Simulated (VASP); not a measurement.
All values below come from PBE GGA, VASP's PBE PAW potentials (set 64) (plane waves; VASP).

The input files of a VASP run:

POSCAR:
```
MgSe
1
    0.0000000000     2.7337250000     2.7337250000
    2.7337250000     0.0000000000     2.7337250000
    2.7337250000     2.7337250000     0.0000000000
Mg Se
1 1
Direct
  0.0000000000   0.0000000000   0.0000000000
  0.5000000000   0.5000000000   0.5000000000
```

INCAR:
```
SYSTEM  =  MgSe
PREC  =  Normal; ENCUT  =  500; LREAL  =  .FALSE.
LASPH  =  .TRUE.
EDIFF  =  1E-8; NELM  =  100; ALGO  =  Normal
ISMEAR  =  0; SIGMA  =  0.01
GGA  =  PE
LWAVE  =  .TRUE.; LCHARG  =  .FALSE.
```

KPOINTS:
```
Automatic mesh
0
Gamma
4 4 4
0 0 0
```

POTCAR, in this order: Mg_sv_GW Se_GW (PBE.64 set). Program: vasp_std.

Output of the run:

**OUTCAR**
```
 ion  position               nearest neighbor table
   1  0.000  0.000  0.000-
   2  0.500  0.500  0.500-
  LATTYP: Found a face centered cubic cell.
 ALAT       =     5.4674500000
 Subroutine PRICEL returns:
 Original cell was already a primitive cell.
 Subroutine GETGRP returns: Found 48 space group operations
The static configuration has the point symmetry O_h .
The dynamic configuration has the point symmetry O_h .
 Subroutine INISYM returns: Found 48 space group operations
 Subroutine IBZKPT returns following result:
 Found      8 irreducible k-points:

 Following reciprocal coordinates:
            Coordinates               Weight
  0.000000  0.000000  0.000000      1.000000
  0.250000  0.000000  0.000000      8.000000
  0.500000  0.000000  0.000000      4.000000
  0.250000  0.250000  0.000000      6.000000
  0.500000  0.250000  0.000000     24.000000
 -0.250000  0.250000  0.000000     12.000000
  0.500000  0.500000  0.000000      3.000000
 -0.250000  0.500000  0.250000      6.000000
   k-points           NKPTS =      8   k-points in BZ     NKDIM =      8   number of bands    NBANDS=     12
   number of dos      NEDOS =    301   number of ions     NIONS =      2
   total plane-waves  NPLWV =  13824
   dimension x,y,z NGX =    24 NGY =   24 NGZ =   24
   dimension x,y,z NGXF=    48 NGYF=   48 NGZF=   48
   ions per type =               1   1
   PREC   = normal    normal or accurate (medium, high low for compatibility)
   ISTART =      0    job   : 0-new  1-cont  2-samecut
   ICHARG =      2    charge: 1-file 2-atom 10-const
   ISPIN  =      1    spin polarized calculation?
   LNONCOLLINEAR =      F non collinear calculations
   LSORBIT =      F    spin-orbit coupling
   INIWAV =      1    electr: 0-lowe 1-rand  2-diag
   ENCUT  =  500.0 eV  36.75 Ry    6.06 a.u.   7.05  7.05  7.05*2*pi/ulx,y,z
   NELM   =    100;   NELMIN=  2; NELMDL= -5     # of ELM steps
   EDIFF  = 0.1E-07   stopping-criterion for ELM
   LREAL  =      F    real-space projection
   NLSPLINE    = F    spline interpolate recip. space projectors
   LMAXMIX     =    2 max onsite mixed and CHGCAR
   VOSKOWN=      0    Vosko Wilk Nusair interpolation
   EDIFFG = 0.1E-06   stopping-criterion for IOM
   NSW    =      0    number of steps for IOM
   NBLOCK =      1;   KBLOCK =      1    inner block; outer block
   IBRION =     -1    ionic relax: 0-MD 1-quasi-New 2-CG
   NFREE  =      0    steps in history (QN), initial steepest desc. (CG)
   ISIF   =      2    stress and relaxation
   ISYM   =      2    0-nonsym 1-usesym 2-fastsym
   TEIN   =    0.0    initial temperature
   TEBEG  =    0.0;   TEEND  =   0.0 temperature during run
   SMASS  =  -3.00    Nose mass-parameter (am)
   PSTRESS=    0.0 pullay stress
   NELECT =      16.0000    total number of electrons
   EFERMI =   0.00;   METHOD = LEGACY
   ISMEAR =     0;   SIGMA  =   0.01  broadening in eV -4-tet -1-fermi 0-gaus
   IALGO  =     38    algorithm
   LDIAG  =      T    sub-space diagonalisation (order eigenvalues)
   IMIX   =      4    mixing-type and parameters
     AMIX     =   0.40;   BMIX     =  1.00
     AMIX_MAG =   1.60;   BMIX_MAG =  1.00
     AMIN     =   0.10
   GGA     = PE    functional components
   VOSKOWN =     0    Vosko Wilk Nusair interpolation
   LHFCALC =     F    Hartree Fock is set to
   LHFONE  =     F    Hartree Fock one center treatment
   AEXX    =    0.0000 exact exchange contribution
   IVDW    =     0    specifies the selected vdW correction
   LEPSILON=     F    determine dielectric tensor
   LRPA    =     F    only Hartree local field effects (RPA)
  energy-cutoff  :      500.00
  volume of cell :       40.86
      direct lattice vectors                 reciprocal lattice vectors
...
```

OSZICAR:
```
       N       E                     dE             d eps       ncg     rms          rms(c)
DAV:   1     0.755232911157E+02    0.75523E+02   -0.88078E+03   232   0.180E+03
DAV:   2    -0.174067918498E+02   -0.92930E+02   -0.89175E+02   264   0.397E+02
DAV:   3    -0.214137136564E+02   -0.40069E+01   -0.39223E+01   252   0.665E+01
DAV:   4    -0.215444687055E+02   -0.13076E+00   -0.13066E+00   244   0.134E+01
DAV:   5    -0.215476732033E+02   -0.32045E-02   -0.32042E-02   268   0.164E+00    0.226E+01
DAV:   6    -0.215454696411E+02    0.22036E-02   -0.12120E-02   220   0.176E+00    0.140E+01
DAV:   7    -0.215565434474E+02   -0.11074E-01   -0.22430E-02   208   0.216E+00    0.174E-01
DAV:   8    -0.215566765116E+02   -0.13306E-03   -0.57331E-04   240   0.425E-01    0.646E-02
DAV:   9    -0.215568732079E+02   -0.19670E-03   -0.21451E-04   216   0.181E-01    0.295E-02
DAV:  10    -0.215568797054E+02   -0.64975E-05   -0.30785E-05   232   0.737E-02    0.170E-02
DAV:  11    -0.215568811911E+02   -0.14857E-05   -0.19342E-06   212   0.153E-02    0.702E-03
DAV:  12    -0.215568812870E+02   -0.95883E-07   -0.65499E-08   236   0.248E-03    0.329E-03
DAV:  13    -0.215568813713E+02   -0.84378E-07   -0.49773E-08   216   0.303E-03    0.661E-04
DAV:  14    -0.215568813758E+02   -0.44417E-08   -0.37612E-09   128   0.606E-04
   1 F= -.21556881E+02 E0= -.21556881E+02  d E =-.165533-164
```

**OUTCAR**
```
------------------------ aborting loop because EDIFF is reached ----------------------------------------
  FORCE on cell =-STRESS in cart. coord.  units (eV):
  Direction    XX          YY          ZZ          XY          YZ          ZX
  --------------------------------------------------------------------------------------
  Total        0.3389927      0.3389927      0.3389927     -0.0000000      0.0000000     -0.0000000
  in kB       13.2924949     13.2924949     13.2924949     -0.0000000      0.0000000     -0.0000000
  external PRESSURE =      13.2924949 kB  Pullay stress =       0.0000000 kB
  volume of cell :       40.86
      direct lattice vectors                 reciprocal lattice vectors
     0.000000000  2.733725000  2.733725000    -0.182900621  0.182900621  0.182900621
     2.733725000  0.000000000  2.733725000     0.182900621 -0.182900621  0.182900621
     2.733725000  2.733725000  0.000000000     0.182900621  0.182900621 -0.182900621
 POSITION                                       TOTAL-FORCE (eV/Angst)
 -----------------------------------------------------------------------------------
      0.00000      0.00000      0.00000         0.000000      0.000000      0.000000
      2.73373      2.73373      2.73373         0.000000      0.000000      0.000000
 -----------------------------------------------------------------------------------
    total drift:                                0.000000     -0.000000     -0.000000
  FREE ENERGIE OF THE ION-ELECTRON SYSTEM (eV)
  ---------------------------------------------------
  free  energy   TOTEN  =       -21.5568813758 eV

  energy  without entropy=      -21.5568813758  energy(sigma->0) =      -21.55688138
```
(Selected blocks of OUTCAR.)

The structure comes from a computed database's MgSe entry (Fm-3m); how it stands against other phases isn't given here. The cell was not relaxed at this level. The k-mesh is coarse (spacing up to 0.50 per Å, 2π included), so the numbers may not be converged in it.
